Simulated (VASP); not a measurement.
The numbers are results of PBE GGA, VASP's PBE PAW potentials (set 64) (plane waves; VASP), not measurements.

The input files of a VASP run:

**INCAR**
```
ENCUT=400   ! plane-wave cut-off (eV)
SIGMA=0.05   ! width (eV)
ISMEAR=0   ! Gaussian
NELM=100
LWAVE=.FALSE.
LREAL=.FALSE.   ! projection in real space or not
LMAXMIX=4   ! l cut-off of mixed one-centre charges
LASPH=.TRUE.   ! aspherical one-centre terms
PREC=Accurate
LORBIT=11
ALGO=Normal
SYSTEM=CoSi
GGA=PE
EDIFF=1E-7   ! SCF stop (eV)
LCHARG=.FALSE.
ICHARG=11   ! fixed density
```

### KPOINTS
```
k-points along high-symmetry lines
12
Line-mode
Reciprocal
  0.000000   0.000000   0.000000 ! GAMMA
  0.000000   0.500000   0.000000 ! X

  0.000000   0.500000   0.000000 ! X
  0.500000   0.500000   0.000000 ! M

  0.500000   0.500000   0.000000 ! M
  0.000000   0.000000   0.000000 ! GAMMA

  0.000000   0.000000   0.000000 ! GAMMA
  0.500000   0.500000   0.500000 ! R

  0.500000   0.500000   0.500000 ! R
  0.000000   0.500000   0.000000 ! X

  0.500000   0.500000   0.500000 ! R
  0.500000   0.500000   0.000000 ! M

  0.500000   0.500000   0.000000 ! M
  0.500000   0.000000   0.000000 ! X_1
```

File POSCAR:
```
CoSi
1
    4.4272635265     0.0000000000     0.0000000000
   -0.0000000000     4.4272635265     0.0000000000
    0.0000000000    -0.0000000000     4.4272635265
Co Si
4 4
Direct
  0.8550918671   0.6449081329   0.3550918671
  0.3550918671   0.8550918671   0.6449081329
  0.1449081329   0.1449081329   0.1449081329
  0.6449081329   0.3550918671   0.8550918671
  0.1567782722   0.3432217278   0.6567782722
  0.6567782722   0.1567782722   0.3432217278
  0.8432217278   0.8432217278   0.8432217278
  0.3432217278   0.6567782722   0.1567782722
```

POTCAR, in this order: Co Si (PBE.64 set). Program: vasp_std. Read from the step before: CHGCAR.

What VASP printed:

OUTCAR:
```
 ion  position               nearest neighbor table
   1  0.855  0.645  0.355-   5 2.31   6 2.33   7 2.33   8 2.33   6 2.43   8 2.43   7 2.43   4 2.72
                             4 2.72   2 2.72   3 2.72   2 2.72   3 2.72
   2  0.355  0.855  0.645-   6 2.31   5 2.33   7 2.33   8 2.33   5 2.43   7 2.43   8 2.43   3 2.72
                             3 2.72   4 2.72   4 2.72   1 2.72   1 2.72
   3  0.145  0.145  0.145-   7 2.31   6 2.33   5 2.33   8 2.33   6 2.43   8 2.43   5 2.43   2 2.72
                             2 2.72   4 2.72   1 2.72   1 2.72   4 2.72
   4  0.645  0.355  0.855-   8 2.31   6 2.33   7 2.33   5 2.33   5 2.43   7 2.43   6 2.43   1 2.72
                             1 2.72   3 2.72   2 2.72   2 2.72   3 2.72
   5  0.157  0.343  0.657-   1 2.31   2 2.33   3 2.33   4 2.33   2 2.43   4 2.43   3 2.43   8 2.74
                             6 2.74   8 2.74   7 2.74   7 2.74   6 2.74
   6  0.657  0.157  0.343-   2 2.31   1 2.33   3 2.33   4 2.33   1 2.43   3 2.43   4 2.43   8 2.74
                             7 2.74   5 2.74   8 2.74   7 2.74   5 2.74
   7  0.843  0.843  0.843-   3 2.31   2 2.33   1 2.33   4 2.33   2 2.43   4 2.43   1 2.43   5 2.74
                             6 2.74   8 2.74   6 2.74   5 2.74   8 2.74
   8  0.343  0.657  0.157-   4 2.31   2 2.33   3 2.33   1 2.33   1 2.43   3 2.43   2 2.43   7 2.74
                             5 2.74   5 2.74   6 2.74   6 2.74   7 2.74
  LATTYP: Found a simple cubic cell.
 ALAT       =     4.4272635265
 Subroutine PRICEL returns:
 Original cell was already a primitive cell.
 Subroutine GETGRP returns: Found 12 space group operations
The static configuration has the point symmetry C_3 .
 The point group associated with its full space group is T   .
The dynamic configuration has the point symmetry C_3 .
 Subroutine INISYM returns: Found 12 space group operations
   k-points           NKPTS =     84   k-points in BZ     NKDIM =     84   number of bands    NBANDS=     31
   number of dos      NEDOS =    301   number of ions     NIONS =      8
   total plane-waves  NPLWV =  27000
   dimension x,y,z NGX =    30 NGY =   30 NGZ =   30
   dimension x,y,z NGXF=    60 NGYF=   60 NGZF=   60
   ions per type =               4   4
   PREC   = accura    normal or accurate (medium, high low for compatibility)
   ISTART =      0    job   : 0-new  1-cont  2-samecut
   ICHARG =     11    charge: 1-file 2-atom 10-const
   ISPIN  =      1    spin polarized calculation?
   LNONCOLLINEAR =      F non collinear calculations
   LSORBIT =      F    spin-orbit coupling
   INIWAV =      1    electr: 0-lowe 1-rand  2-diag
   ENCUT  =  400.0 eV  29.40 Ry    5.42 a.u.   7.22  7.22  7.22*2*pi/ulx,y,z
...
```

OSZICAR:
```
       N       E                     dE             d eps       ncg     rms          rms(c)
DAV:   1     0.298680696774E+03    0.29868E+03   -0.19454E+04  5208   0.161E+03
DAV:   2    -0.322741187085E+02   -0.33095E+03   -0.32271E+03  5208   0.367E+02
DAV:   3    -0.539580415939E+02   -0.21684E+02   -0.21040E+02  6021   0.114E+02
DAV:   4    -0.547414226627E+02   -0.78338E+00   -0.77531E+00  6398   0.197E+01
DAV:   5    -0.547760098249E+02   -0.34587E-01   -0.34574E-01  6881   0.382E+00
DAV:   6    -0.547776420068E+02   -0.16322E-02   -0.16320E-02  7249   0.713E-01
DAV:   7    -0.547776884966E+02   -0.46490E-04   -0.46489E-04  7260   0.104E-01
DAV:   8    -0.547776892498E+02   -0.75322E-06   -0.75358E-06  7183   0.134E-02
DAV:   9    -0.547776892678E+02   -0.17964E-07   -0.17876E-07  4260   0.193E-03
   1 F= -.54777689E+02 E0= -.54771946E+02  d E =-.114864E-01
```

**OUTCAR**
```
 val. band max:       12.1149088541   @ k =   0.0000   0.0909   0.0000

 cond. band min:      12.1227304275   @ k =   0.1364   0.1364   0.1364



 k-point     1 :       0.0000    0.0000    0.0000
  band No.  band energies     occupation
      1      -1.5473      2.00000
      2       3.9561      2.00000
      3       3.9561      2.00000
      4       3.9561      2.00000
      5       6.6567      2.00000
      6       6.6567      2.00000
      7       6.6567      2.00000
      8       8.3773      2.00000
      9       8.3773      2.00000
     10       8.3773      2.00000
     11       9.0302      2.00000
     12       9.0731      2.00000
     13       9.0731      2.00000
     14       9.4262      2.00000
     15       9.4262      2.00000
     16       9.4262      2.00000
     17       9.8534      2.00000
     18       9.8534      2.00000
     19       9.8534      2.00000
     20      11.2359      2.00000
     21      11.2359      2.00000
     22      11.2359      2.00000
     23      11.3654      2.00000
     24      11.3654      2.00000
     25      12.1394      0.53750
     26      12.1394      0.53750
     27      12.1394      0.53750
     28      14.6494      0.00000
     29      14.6494      0.00000
     30      14.6496      0.00000
     31      15.0649      0.00000

 k-point     2 :       0.0000    0.0455    0.0000
  band No.  band energies     occupation
      1      -1.5318      2.00000
      2       3.6961      2.00000
      3       3.9660      2.00000
      4       4.1848      2.00000
      5       6.4689      2.00000
      6       6.6663      2.00000
      7       6.8683      2.00000
      8       8.1543      2.00000
      9       8.3353      2.00000
     10       8.5948      2.00000
     11       9.0243      2.00000
     12       9.0732      2.00000
     13       9.0985      2.00000
     14       9.4213      2.00000
     15       9.4263      2.00000
     16       9.4283      2.00000
     17       9.7975      2.00000
     18       9.8512      2.00000
...
```

The density is held fixed in this step, so its total energy and stress have no physical meaning. There is no band gap: bands 25 to 27 meet at Γ and are partly filled, so the printed "val. band max" and "cond. band min" only lie on either side of the Fermi level and aren't true band edges.

The compound is CoSi in the B20 structure. It was relaxed first. The run is not spin-polarised, so no magnetic state was tried.
